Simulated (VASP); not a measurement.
Calculation: PBEsol GGA, VASP's PBE PAW potentials (set 64) (plane waves; VASP).

The input files of a VASP run:

### INCAR
```
! general
SYSTEM             =CdTe
PREC               =Accurate
ENCUT              =500
LREAL              =.False.
LASPH              =.True.

! electronic loop
EDIFF              =1E-6
NELM               =100
ALGO               =Normal
LMAXMIX            =4

! smearing
ISMEAR             =0
SIGMA              =0.05

! functional
GGA                =PS

! ions
IBRION             =2
NSW                =30
ISIF               =3
EDIFFG             =-0.01

! output
LWAVE              =.False.
LCHARG             =.False.

! other
LATTICE_CONSTRAINTS=.FALSE. .FALSE. .TRUE.
```

POSCAR:
```
CdTe
1.0
  6.6096000000   0.0000000000   0.0000000000
  0.0000000000   4.6736930400   0.0000000000
  0.0000000000   0.0000000000   4.5087391680
Cd Te
2 2
Cart
  0.0000000000   0.0000000000   0.0000000000
  3.3048000000   2.3368465200   2.2543695840
  1.6524000000   0.0000000000   2.2543695840
  4.9572000000   2.3368465200   0.0000000000
```

**KPOINTS**
```
K-points
0
Gamma
4 5 5
0 0 0
```

POTCAR, in this order: Cd Te (PBE.64 set). Program: vasp_std.

The resulting files:

**OUTCAR**
```
 ion  position               nearest neighbor table
   1  0.000  0.000  0.000-   3 2.80   3 2.80   4 2.86   4 2.86
   2  0.500  0.500  0.500-   4 2.80   4 2.80   3 2.86   3 2.86
   3  0.250  0.000  0.500-   1 2.80   1 2.80   2 2.86   2 2.86
   4  0.750  0.500  0.000-   2 2.80   2 2.80   1 2.86   1 2.86
  LATTYP: Found a simple orthorhombic cell.
 ALAT       =     4.5087391680
 B/A-ratio  =     1.0365853659
 C/A-ratio  =     1.4659530644
 Subroutine PRICEL returns following result:
  LATTYP: Found a body centered orthorhombic cell.
 ALAT       =     4.5087391680
 B/A-ratio  =     1.0365853659
 C/A-ratio  =     1.4659530644
 Subroutine GETGRP returns: Found  4 space group operations
The static configuration has the point symmetry C_2v.
The dynamic configuration has the point symmetry C_2v.
 Subroutine INISYM returns: Found  4 space group operations
 Subroutine IBZKPT returns following result:
 Found     27 irreducible k-points:

 Following reciprocal coordinates:
            Coordinates               Weight
  0.000000  0.000000  0.000000      1.000000
  0.250000  0.000000  0.000000      2.000000
...
```

### OSZICAR
```
       N       E                     dE             d eps       ncg     rms          rms(c)
DAV:   1     0.219528894550E+03    0.21953E+03   -0.15925E+04  1188   0.137E+03
DAV:   2    -0.354347462921E+00   -0.21988E+03   -0.21498E+03  1326   0.322E+02
DAV:   3    -0.113222262674E+02   -0.10968E+02   -0.10945E+02  1398   0.739E+01
DAV:   4    -0.114570734111E+02   -0.13485E+00   -0.13482E+00  1542   0.723E+00
DAV:   5    -0.114584294339E+02   -0.13560E-02   -0.13560E-02  1416   0.743E-01    0.762E+00
DAV:   6    -0.109735305429E+02    0.48490E+00   -0.12310E+00  1280   0.119E+01    0.620E+00
DAV:   7    -0.109427763223E+02    0.30754E-01   -0.35860E-01  1284   0.332E+00    0.252E+00
DAV:   8    -0.109403464719E+02    0.24299E-02   -0.28613E-02  1356   0.195E+00    0.764E-01
DAV:   9    -0.109403736403E+02   -0.27168E-04   -0.30086E-03  1338   0.601E-01    0.214E-01
DAV:  10    -0.109403136351E+02    0.60005E-04   -0.49458E-04  1314   0.224E-01    0.780E-02
DAV:  11    -0.109403661746E+02   -0.52540E-04   -0.32109E-04  1282   0.144E-01    0.456E-02
DAV:  12    -0.109403549356E+02    0.11239E-04   -0.48040E-05  1404   0.686E-02    0.308E-02
DAV:  13    -0.109403543547E+02    0.58081E-06   -0.54426E-06  1296   0.107E-02
   1 F= -.10940354E+02 E0= -.10940354E+02  d E =-.109404E+02
       N       E                     dE             d eps       ncg     rms          rms(c)
DAV:   1    -0.109854920550E+02   -0.45137E-01   -0.32016E+00  1200   0.137E+01    0.152E+00
DAV:   2    -0.109548636920E+02    0.30628E-01   -0.11508E-01  1344   0.386E+00    0.533E-01
DAV:   3    -0.109494986390E+02    0.53651E-02   -0.10142E-02  1284   0.837E-01    0.408E-01
DAV:   4    -0.109479726039E+02    0.15260E-02   -0.24297E-03  1296   0.382E-01    0.684E-02
DAV:   5    -0.109479252479E+02    0.47356E-04   -0.37527E-04  1338   0.197E-01    0.614E-02
DAV:   6    -0.109479244338E+02    0.81405E-06   -0.21733E-05  1338   0.390E-02    0.433E-02
DAV:   7    -0.109479243440E+02    0.89815E-07   -0.10778E-05  1248   0.310E-02    0.128E-02
DAV:   8    -0.109479244347E+02   -0.90746E-07   -0.32466E-06  1198   0.196E-02
   2 F= -.10947924E+02 E0= -.10947924E+02  d E =-.757008E-02
       N       E                     dE             d eps       ncg     rms          rms(c)
DAV:   1    -0.109483699984E+02   -0.44565E-03   -0.32466E-02  1206   0.137E+00    0.151E-01
DAV:   2    -0.109480578421E+02    0.31216E-03   -0.11751E-03  1338   0.384E-01    0.516E-02
DAV:   3    -0.109480021901E+02    0.55652E-04   -0.10781E-04  1272   0.861E-02    0.396E-02
DAV:   4    -0.109479855865E+02    0.16604E-04   -0.24469E-05  1284   0.389E-02    0.645E-03
DAV:   5    -0.109479848167E+02    0.76971E-06   -0.39532E-06  1236   0.208E-02
   3 F= -.10947985E+02 E0= -.10947985E+02  d E =-.763046E-02
       N       E                     dE             d eps       ncg     rms          rms(c)
DAV:   1    -0.109500619942E+02   -0.20764E-02   -0.20875E-01  1206   0.321E+00    0.257E-01
DAV:   2    -0.109489588297E+02    0.11032E-02   -0.39427E-03  1368   0.701E-01    0.956E-02
DAV:   3    -0.109487553055E+02    0.20352E-03   -0.42040E-04  1266   0.166E-01    0.710E-02
DAV:   4    -0.109487117490E+02    0.43556E-04   -0.76444E-05  1302   0.665E-02    0.146E-02
DAV:   5    -0.109487102270E+02    0.15221E-05   -0.13030E-05  1314   0.366E-02    0.108E-02
DAV:   6    -0.109487105292E+02   -0.30227E-06   -0.15331E-06   672   0.127E-02
   4 F= -.10948711E+02 E0= -.10948711E+02  d E =-.725712E-03
       N       E                     dE             d eps       ncg     rms          rms(c)
DAV:   1    -0.109592690403E+02   -0.10559E-01   -0.15051E+00  1212   0.859E+00    0.684E-01
DAV:   2    -0.109512447343E+02    0.80243E-02   -0.28546E-02  1368   0.187E+00    0.256E-01
DAV:   3    -0.109497534628E+02    0.14913E-02   -0.31000E-03  1290   0.450E-01    0.190E-01
DAV:   4    -0.109494287966E+02    0.32467E-03   -0.54502E-04  1296   0.180E-01    0.396E-02
DAV:   5    -0.109494132901E+02    0.15507E-04   -0.95894E-05  1320   0.100E-01    0.292E-02
DAV:   6    -0.109494147116E+02   -0.14215E-05   -0.12576E-05  1278   0.351E-02    0.131E-02
DAV:   7    -0.109494149060E+02   -0.19448E-06   -0.18205E-06   726   0.150E-02
   5 F= -.10949415E+02 E0= -.10949415E+02  d E =-.143009E-02
```

OUTCAR:
```
------------------------ aborting loop because EDIFF is reached ----------------------------------------
  FORCE on cell =-STRESS in cart. coord.  units (eV):
  Direction    XX          YY          ZZ          XY          YZ          ZX
  --------------------------------------------------------------------------------------
  Total       -0.8761338     -1.0931045      0.0183009      0.0000000      0.0000000      0.0000000
  in kB      -10.0414644    -12.5281893      0.2097481      0.0000000      0.0000000      0.0000000
  external PRESSURE =      -7.4533018 kB  Pullay stress =       0.0000000 kB
  volume of cell :      139.79
      direct lattice vectors                 reciprocal lattice vectors
     6.609600000  0.000000000  0.000000000     0.151295086  0.000000000  0.000000000
     0.000000000  4.673693040  0.000000000     0.000000000  0.213963560  0.000000000
     0.000000000  0.000000000  4.525312832     0.000000000  0.000000000  0.220979198
  FREE ENERGIE OF THE ION-ELECTRON SYSTEM (eV)
  ---------------------------------------------------
  free  energy   TOTEN  =       -10.9494149060 eV

  energy  without entropy=      -10.9494149060  energy(sigma->0) =      -10.94941491

 reached required accuracy - stopping structural energy minimisation
```
(Selected blocks of OUTCAR.)

### CONTCAR
```
CdTe
   1.00000000000000
     6.6096000000000004    0.0000000000000000    0.0000000000000000
     0.0000000000000000    4.6736930399999999    0.0000000000000000
     0.0000000000000000    0.0000000000000000    4.5253128317183835
  Cd              Te
     2     2
Direct
     0.9968760535427401    0.0000000000000000    0.0000000000000000
     0.4968760535427402    0.5000000000000000    0.5000000000000000
     0.2531239464572598    0.0000000000000000    0.5000000000000000
     0.7531239464572599    0.5000000000000000    0.0000000000000000
```

**OUTCAR**
```
 val. band max:        2.0800400365   @ k =   0.0000   0.0000   0.0000

 cond. band min:       2.5522314416   @ k =   0.0000   0.0000   0.0000


 Fermi energy:         2.2948650856

 k-point     1 :       0.0000    0.0000    0.0000
  band No.  band energies     occupation
      1      -9.0834      2.00000
      2      -8.5904      2.00000
      3      -6.1955      2.00000
      4      -6.1950      2.00000
      5      -6.1876      2.00000
      6      -6.0437      2.00000
      7      -6.0421      2.00000
      8      -6.0359      2.00000
      9      -5.9503      2.00000
     10      -5.9465      2.00000
     11      -5.9197      2.00000
     12      -5.5125      2.00000
     13      -2.2970      2.00000
     14       0.0960      2.00000
     15       0.3655      2.00000
     16       1.9127      2.00000
     17       1.9286      2.00000
     18       2.0800      2.00000
     19       2.5522      0.00000
     20       4.3895      0.00000
     21       4.8342      0.00000
     22       6.3974      0.00000

 k-point     2 :       0.2500    0.0000    0.0000
  band No.  band energies     occupation
      1      -9.0101      2.00000
      2      -8.6598      2.00000
      3      -6.1737      2.00000
      4      -6.1682      2.00000
      5      -6.1511      2.00000
      6      -6.0667      2.00000
      7      -6.0614      2.00000
      8      -6.0334      2.00000
      9      -5.9569      2.00000
     10      -5.9426      2.00000
     11      -5.9236      2.00000
     12      -5.6864      2.00000
     13      -1.8265      2.00000
     14       0.2991      2.00000
     15       0.5608      2.00000
     16       0.6580      2.00000
     17       1.5440      2.00000
     18       1.7410      2.00000
     19       3.8497      0.00000
     20       4.5267      0.00000
     21       5.0340      0.00000
     22       5.9580      0.00000

 k-point     3 :       0.5000    0.0000    0.0000
  band No.  band energies     occupation
      1      -8.8332      2.00000
...
```

Unless said otherwise, spin-orbit coupling is left out, though it shifts the bands of the heavy elements here.

The compound is CdTe in the zinc blende structure. This bulk cell without vacuum stands for a (110) film held at an in-plane strain of +2 % and +2 %, counted from a cubic lattice constant of 6.48 Å; only the length along the film's normal and the atoms relax. Symmetry was kept, so distortions that lower it aren't found.
